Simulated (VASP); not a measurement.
The input files of a VASP run:

KPOINTS:
```
Automatic mesh
0
Gamma
10 10 10
0 0 0
```

**POSCAR**
```
HgS
1.0
  0.0000000000   2.9681200206   2.9681200206
  2.9681200206   0.0000000000   2.9681200206
  2.9681200206   2.9681200206   0.0000000000
Hg S
1 1
Cart
  5.9362400412   5.9362400412   5.9362400412
  1.4840600103   1.4840600103   1.4840600103
```

INCAR:
```
# general
SYSTEM =HgS
PREC   =Accurate
ENCUT  =400   # plane-wave cut-off (eV)
LREAL  =.FALSE.   # projection in real space or not
LASPH  =.TRUE.   # aspherical one-centre terms

# electronic loop
EDIFF  =1E-8
NELM   =100
ALGO   =Normal   # blocked Davidson
LMAXMIX=6   # l cut-off of mixed one-centre charges
LMIXTAU=.TRUE.

# smearing
ISMEAR =1   # Methfessel-Paxton
SIGMA  =0.1

# functional
METAGGA=R2SCAN

# ions
IBRION =1
NSW    =30   # most ionic steps
ISIF   =2
EDIFFG =-0.001   # ionic stop

# output
LWAVE  =.FALSE.
LCHARG =.FALSE.
```

POTCAR, in this order: Hg S (PBE.64 set). Program: vasp_std.

Question: Translate this r2SCAN calculation to the unnamed code.

Answer: One equivalent input (not run):
Unnamed-code input:
```yaml
crystal:
  lattice:
    - [0.0000000, 2.9681200, 2.9681200]
    - [2.9681200, 0.0000000, 2.9681200]
    - [2.9681200, 2.9681200, 0.0000000]
  atoms:
    - { symbol: Hg, position: [1.0000000, 1.0000000, 1.0000000] }
    - { symbol: S, position: [0.2500000, 0.2500000, 0.2500000] }
kpoints:
  mp_grid: { grid: [10, 10, 10] }
hamiltonian:
  xc: r2scan
  pseudopotentials: { kind: paw }
scf:
  occupations: { method: methfessel_paxton, width: 0.1 }
  max_iter: 100
relax:
  max_steps: 30
  f_tol: 0.001
output: { forces: true, stress: true, eigenvalues: true }
```
The two are equivalent in intent, not identical: each code has its own PAW files, so the cut-off isn't converted (ENCUT is set for VASP's; basis.ecutwfc is left out, and the unnamed code then takes the one that its files recommend); the unnamed code stops its SCF on the density residual and VASP on the energy change (EDIFF).

The structure comes from a computed database's HgS entry (F-43m); how it stands against other phases isn't given here. It was relaxed first. The start is the result of an earlier pass.
